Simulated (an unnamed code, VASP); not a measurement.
**Nb2CCl2 (Nb2CCl2 MXene, 1 layer): VASP beside the unnamed code**

Wanted: the spread between two codes on one cell, functional and k mesh. Of the first pair: The structure shown is the start of the unnamed-code relaxation below; VASP solves that cell, so the two are compared at the walk's first step.

Main program and level: unnamed code; plane waves, with VASP 6.6.1 beside it; PBE.

## (1) Starting point

The cell holds 5 atoms: 2 Cl, 2 Nb and 1 C. Its edges and angles: a = 3.151 Å, b = 3.151 Å, c = 20.905 Å, α = 90.0°, β = 90.0°, γ = 120.0°. Vacuum lies along c.

## (2) the unnamed code: relaxation, PBE

The unnamed code runs on its default PAW (the set named soft_2) files.

The two programs are compared at the cell with which this relaxation starts, whose forces are those of its first step.

File input.yaml:

```yaml
crystal:
  lattice:
    - [3.150576, 0.0, 0.0]
    - [-1.575288, 2.7284788526, 0.0]
    - [0.0, 0.0, 20.9046325635]
  atoms:
    - { symbol: Cl, position: [0.3333333333, 0.6666666667, 0.3587721514] }
    - { symbol: Nb, position: [0.6666666667, 0.3333333333, 0.4405331164] }
    - { symbol: C, position: [0.0, 0.0, 0.5] }
    - { symbol: Nb, position: [0.3333333333, 0.6666666667, 0.5594668836] }
    - { symbol: Cl, position: [0.6666666667, 0.3333333333, 0.6412278486] }
kpoints:
  mp_grid: { grid: [12, 12, 1] }
hamiltonian:
  xc: pbe
scf:
  occupations: { method: fermi_dirac, width: 0.05 }
  convergence: { dr2_threshold: 1.0e-08 }
efield:
  axis: 3
  dipole_correction: true
  ramp_position: 0.97
  ramp_width: 0.04
relax:
  f_tol: 0.01
  cell: { fix: [c, alpha, beta] }
output:
  write_potential: true
  write_density: true
  volumetric_format: npy
```

Command:

```bash
dft run input.yaml --threads 2 --pin off --max-ram 4096MiB --backend cpu --events-out ev --progress --plain --runs-dir out
```

Numbers of over 12 decimals in the logs are rounded to 6 here.

What it wrote:

```text
Warning: relax.cell: scf.convergence.dr2_threshold = 1e-8 eV is looser than the 5e-10 eV advised for a relaxation that steers and ends on the stress (1e-10 eV for each atom of the cell: 5). What an SCF threshold leaves in a stress goes as its square root, and in the free energy as the threshold itself, and one threshold admits the most on a small cell: [figures from the program's tests cut] Set scf.convergence.dr2_threshold to 5e-10 eV or tighter. The threshold is an SCF's pass mark: one that does not reach it within its budget of iterations ends unconverged, or closes short of it on a stop that the run arms, and scf.convergence.dr2_threshold's page says what that costs each kind of run
Engine: dft, aarch64-unknown-linux-gnu
Pseudopotentials: kind: paw
Pseudopotential: Cl, paw, valence charge 7, recommended cutoff 420 eV (normal), Cl.paw
Pseudopotential: Nb, paw, valence charge 13, recommended cutoff 420 eV (normal), Nb.paw
Pseudopotential: C, paw, valence charge 4, recommended cutoff 420 eV (normal), C.paw
Functional definition: PBE
  parameter kappa = 0.804
  parameter beta = 0.066725
  exchange = pbe_x(kappa = kappa, mu = beta*pi^2/3)
  correlation = pbe_c(beta = beta)
Crystal: 5 atoms, lattice volume = 179.702 Å³
Basis set: ecut = 420 eV, 3489 PW (Γ), exchange–correlation on 48×48×288 points (8 copies of the dense FFT grid, shifted against one another)
Bands: 27, of which v1, the nominal top of the filled ones, is band 22 counted from 1 (21 counted from 0)
Symmetry: 6 space group operations
k-points: 19 of 144 (time reversal used)
Non-local potential: Cl, projectors of the file, l = 0: 2, l = 1: 2, l = 2: 2
Non-local potential: Nb, projectors of the file, l = 0: 3, l = 1: 2, l = 2: 2, l = 3: 1
Non-local potential: C, projectors of the file, l = 0: 2, l = 1: 2, l = 2: 1
PAW form: soft (Blöchl's): semilocal exchange-correlation on the pseudo side does not see the compensation charge
PAW one-centre angular grid: Cl, 110 points (default); XC on 64 Gauss nodes
PAW one-centre angular grid: Nb, 590 points (default); XC on 64 Gauss nodes
PAW one-centre angular grid: C, 110 points (default); XC on 64 Gauss nodes
Initial density: superposition of atomic densities (neutral atoms: chi_scale 0, normalization atom), corrected by the library's trained network
Initial wavefunctions: pseudopotential atomic-orbital guess
Functional: x = pbe(κ = 0.804, μ = 0.219515), c = pbe(β = 0.066725)
SCF iter   1: F=—  HF=-11518.732128 eV  |F-HF|=—  |Δ(HF+E_count)|=         —  Δρ=5.73e-3  dr2=4.61e-1  ethr=1.77e-3  p=0.001 e·Å  D=8.57e-4 V/Å  ΔV_dip=-0.02 eV  dr2_dipole=4.14e-5  V_vac-E_F(+/−)=4.53/4.55 eV  ⟨swp⟩=8.7  Hψ=2907  notcnv=0
efield: sawtooth ramp at fractional position 0.9700 (set: `efield.ramp_position`, or a place that a band, a saddle search or an elastic batch's reference lends), width 0.0400; the density the first Hamiltonian is built on has a dipole p = 0.001 e·Å; the dipole correction subtracts the counter field D = 8.57e-4 V/Å, which shifts the + side's vacuum level by -0.02 eV against the − side's; the planar-averaged density in the ramp window peaks in size at 5.6e-5 e/Å³
preconditioner: auto → LDOS  [metal: Δε(μ)=0.116 eV  Ē_g=8.738 eV  σ=0.050 eV  W_gap=0.46  n_scr=14 (ndim 8)  ℏωp=14.7 eV  f_vac=0.568  D(μ)=2.96/eV (n_scr^D=10)  β→1.0]
SCF iter   2: F=—  HF=-11518.671651 eV  |F-HF|=—  |Δ(HF+E_count)|=   6.05e-2  Δρ=3.57e-3  dr2=2.40e-2  ethr=1.05e-3  p=0.000 e·Å  D=8.32e-5 V/Å  ΔV_dip=-0.00 eV  dr2_dipole=1.58e-7  V_vac-E_F(+/−)=3.44/3.45 eV  ⟨swp⟩=2.4  Hψ=924  notcnv=0  defer=1
SCF iter   3: F=—  HF=-11518.666605 eV  |F-HF|=—  |Δ(HF+E_count)|=   5.05e-3  Δρ=1.62e-3  dr2=1.14e-2  ethr=5.45e-5  p=0.000 e·Å  D=6.98e-5 V/Å  ΔV_dip=-0.00 eV  dr2_dipole=5.21e-7  V_vac-E_F(+/−)=3.55/3.55 eV  ⟨swp⟩=3.2  Hψ=1228  notcnv=0  defer=1
SCF iter   4: F=—  HF=-11518.664772 eV  |F-HF|=—  |Δ(HF+E_count)|=   1.83e-3  Δρ=5.55e-4  dr2=2.01e-3  ethr=2.60e-5  p=0.000 e·Å  D=3.13e-5 V/Å  ΔV_dip=-0.00 eV  dr2_dipole=1.32e-7  V_vac-E_F(+/−)=3.49/3.49 eV  ⟨swp⟩=2.0  Hψ=688  notcnv=0  defer=1
SCF iter   5: F=—  HF=-11518.664540 eV  |F-HF|=—  |Δ(HF+E_count)|=   2.32e-4  Δρ=1.43e-4  dr2=9.73e-5  ethr=4.58e-6  p=0.000 e·Å  D=7.42e-6 V/Å  ΔV_dip=-0.00 eV  dr2_dipole=4.27e-9  V_vac-E_F(+/−)=3.46/3.46 eV  ⟨swp⟩=2.4  Hψ=819  notcnv=0  defer=1
SCF iter   6: F=—  HF=-11518.664529 eV  |F-HF|=—  |Δ(HF+E_count)|=   1.15e-5  Δρ=3.19e-5  dr2=2.35e-6  ethr=2.21e-7  p=0.000 e·Å  D=2.12e-7 V/Å  ΔV_dip=-0.00 eV  dr2_dipole=3.41e-12  V_vac-E_F(+/−)=3.45/3.45 eV  ⟨swp⟩=2.1  Hψ=804  notcnv=0  defer=1
[...]
SCF iter   1: F=—  HF=-11519.570789 eV  |F-HF|=—  |Δ(HF+E_count)|=         —  Δρ=5.52e-4  dr2=4.78e-4  ethr=1.34e-6  p=0.000 e·Å  D=4.83e-7 V/Å  ΔV_dip=-0.00 eV  dr2_dipole=1.33e-12  V_vac-E_F(+/−)=4.16/4.16 eV  ⟨swp⟩=2.1  Hψ=2776  notcnv=0
[...]
Initial wavefunctions: pseudopotential atomic-orbital guess (no wavefunctions were taken with the density)
iter 1 solved again at ethr=5.99e-8 eV; its pass at ethr=3.10e-3 eV (dr2=2.64e-5 eV) is discarded
SCF iter   1: F=—  HF=-11519.577796 eV  |F-HF|=—  |Δ(HF+E_count)|=         —  Δρ=2.21e-4  dr2=1.97e-5  ethr=5.99e-8  p=0.000 e·Å  D=4.38e-7 V/Å  ΔV_dip=-0.00 eV  dr2_dipole=3.52e-12  V_vac-E_F(+/−)=4.16/4.16 eV  ⟨swp⟩=4.3  Hψ=4677  notcnv=0
efield: sawtooth ramp at fractional position 0.9700 (set: `efield.ramp_position`, or a place that a band, a saddle search or an elastic batch's reference lends), width 0.0400; the density the first Hamiltonian is built on has a dipole p = 0.000 e·Å; the dipole correction subtracts the counter field D = 4.38e-7 V/Å, which shifts the + side's vacuum level by -0.00 eV against the − side's; the planar-averaged density in the ramp window peaks in size at 3.7e-7 e/Å³
preconditioner: auto → LDOS  [insulator: Δε(μ)=0.185 eV  Ē_g=8.487 eV  σ=0.050 eV  W_gap=0.59  n_scr=14 (ndim 8)  ℏωp=13.9 eV  f_vac=0.580  D(μ)=1.42/eV (n_scr^D=6)  ε∞_Penn≈3.7  β→1.0]
SCF iter   2: F=—  HF=-11519.577957 eV  |F-HF|=—  |Δ(HF+E_count)|=   1.61e-4  Δρ=8.97e-5  dr2=2.21e-5  ethr=4.48e-8  p=0.000 e·Å  D=2.05e-6 V/Å  ΔV_dip=-0.00 eV  dr2_dipole=4.30e-10  V_vac-E_F(+/−)=4.16/4.16 eV  ⟨swp⟩=2.3  Hψ=876  notcnv=0
SCF iter   3: F=—  HF=-11519.577956 eV  |F-HF|=—  |Δ(HF+E_count)|=   1.91e-6  Δρ=3.25e-5  dr2=3.73e-6  ethr=4.48e-8  p=0.000 e·Å  D=3.71e-7 V/Å  ΔV_dip=-0.00 eV  dr2_dipole=3.24e-13  V_vac-E_F(+/−)=4.16/4.16 eV  ⟨swp⟩=2.0  Hψ=745  notcnv=0
SCF iter   4: F=—  HF=-11519.577928 eV  |F-HF|=—  |Δ(HF+E_count)|=   2.76e-5  Δρ=7.73e-6  dr2=1.66e-7  ethr=8.49e-9  p=0.000 e·Å  D=8.26e-9 V/Å  ΔV_dip=-0.00 eV  dr2_dipole=2.01e-11  V_vac-E_F(+/−)=4.16/4.16 eV  ⟨swp⟩=2.0  Hψ=741  notcnv=0
SCF iter   5: F=-11519.577928 eV  HF=-11519.577928 eV  |F-HF|=1.77e-9  |Δ(HF+E_count)|=   1.54e-8  Δρ=1.17e-6  dr2=4.18e-9  ethr=2.27e-11  p=0.000 e·Å  D=3.22e-7 V/Å  ΔV_dip=-0.00 eV  dr2_dipole=1.21e-14  V_vac-E_F(+/−)=4.16/4.16 eV  ⟨swp⟩=10.6  Hψ=4429  notcnv=0
SCF 5 converged in 5 iterations: F = -11519.577928 eV  dr2 = 4.18e-9
relax step   5: F+E_penalty+E_count = -11519.57792787 eV  Δ(F+E_penalty+E_count) = -7.236e-3 eV  max|allowed force component| = 4.514e-3 eV/Å  Δτ_max = 0.0000 Å  P = +0.026 GPa  Ω = 200.507 Å³  fix = [c, alpha, beta]  reactions: c +0.010 GPa  stress off target by 3.37e-2 GPa on what of the cell is left free  SCF on the basis re-selected at this cell (its energy is not comparable with the rows above)  (5 SCF iters)
basis re-selected at this cell: Δ(F+E_penalty+E_count) = -7.236e-3 eV, ΔP = +0.039 GPa vs the last step (what re-selecting the basis moved, of the pressure what is left beyond the Pulay correction that the steps carried, after the strain that the cell walked since its last selection, with what the two solves' SCF thresholds leave and, on support functions, any second-order correction that the steps lacked; it is no m [...]
SCF converged after 5 iterations
Free energy (F): -11519.577928 eV
Harris-Foulkes:  -11519.577928 eV  (|F-HF|=1.77e-9)
Internal energy: -11519.566397 eV  (E = F + TS)
E sigma→0 (E₀):  -11519.572162 eV
Entropy (-TS):   -0.011531 eV (-2.306 meV/atom)
Fermi energy:    2.761177 eV
Dipole field:    D = 0.000000 V/Å  (p = 0.000000 e·Å, saw-weighted, corrected)
Work function:   Φ+ = 4.1574 eV   Φ− = 4.1574 eV
Levels:          The Fermi level and band energies are counted from a zero that moves with the ramp; work functions are not
--- Per-component energies (eV) ---
  E_band       = -680.023622
  E_kinetic    = 1201.285421
  E_local      = -32237.027952  (includes V_loc(G=0)·N_el)
  E_nonlocal   = 321.720201
  E_hartree    = 15489.546332
  E_xc         = -614.719642
  E_vxc        = -731.469678  (∫ρ·V_xc dr)
  E_paw        = -7563.414050  (= ΣΔE_a)
  E_vpaw       = -213.624691  (= ΣTr[D̂ρ^β])
  E_aug_tail   = 0.000198  (compensation charges beyond the density's cutoff)
  E_efield     = 0.000000  (sawtooth field / dipole correction)
  E_vefield    = -0.000002  (∫n·V_field dr)
  E_ewald      = 11883.043096
  E_smearing   = -0.011531  (= −TS)
  E_closure    = -0.000000  (closes the sum)
  Σ components = -11519.577928   (vs F -11519.577928, Δ=0.00e0)
--- Forces (eV/Å), atoms counted from 1 ---
  atom   1  Cl     0.00000000     0.00000000    -0.00380262
  atom   2  Nb    -0.00000000    -0.00000000     0.00451374
  atom   3  C      0.00000000     0.00000000    -0.00000001
  atom   4  Nb     0.00000000     0.00000000    -0.00451418
  atom   5  Cl    -0.00000000    -0.00000000     0.00380272
  max |Σ_I F_I| component: 3.63e-7 eV/Å
--- Stress (GPa, compression-positive) ---
        0.033679       0.000000      -0.000000
        0.000000       0.033679       0.000000
       -0.000000       0.000000       0.009617
  P = ⅓ Tr σ = 0.0257 GPa (0.257 kbar)
--- Band table (eV; the first three rows and the last of 19) ---
  k-point 0: bands = [... 18 lower, -0.4592, -0.4592, 1.0530, 1.0530, 2.4303, 3.7113, 3.7113, 4.2442, ... 1 higher]
  k-point 1: bands = [... 18 lower, -0.8795, -0.6110, 0.9758, 1.2288, 2.4470, 3.5084, 3.7329, 4.2230, ... 1 higher]
  k-point 2: bands = [... 18 lower, -1.4813, -0.8812, 0.6315, 1.6408, 2.4956, 3.3441, 3.8085, 4.3005, ... 1 higher]
  k-point 18: bands = [... 18 lower, -1.9902, -1.2227, 1.8911, 2.1714, 2.1714, 4.4738, 4.5476, 4.5476, ... 1 higher]
--- Relaxed structure (4 steps of the walk, 4 accepted, 1 SCFs on fresh bases) ---
  F+E_penalty+E_count = -11519.57792787 eV   max|allowed force component| = 4.514e-3 eV/Å   (the final SCF, on the basis selected at the relaxed cell)
  cell:  # Å, volume = 200.5071 Å³
    - [3.327961, 0.0, 0]
    - [-1.663981, 2.882099, 0]
    - [0, 0, 20.9046325635]
  atoms:
    - { symbol: Cl, position: [0.333333, 0.666667, 0.362514] }
    - { symbol: Nb, position: [0.666667, 0.333333, 0.448526] }
    - { symbol: C, position: [0, 0, 0.500000] }
    - { symbol: Nb, position: [0.333333, 0.666667, 0.551474] }
    - { symbol: Cl, position: [0.666667, 0.333333, 0.637486] }
```

Run time: 17 s. Hardware: 2 threads of Arm Neoverse V2, shared host; peak memory 0.45 GiB.

The column dr2 measures how far the density is from self-consistency, as an energy; F and HF (Harris–Foulkes) agree once it is small.

[end of part 1 of 2]

[Lines on the potential files, build, host, timing and source positions are cut from VASP's logs without a mark.]

[Logs are printed without paths, hosts, clocks, repeated set-up lines and the standing remarks that a program may print on its own settings, such as how far it seeks lower states.]

[Hosts, paths, dates, database ids (printed as entryN), source tags and the programs' standing remarks are cut or masked in the printed files.]

[VASP runs that did not converge can be left out without a line of their own.]
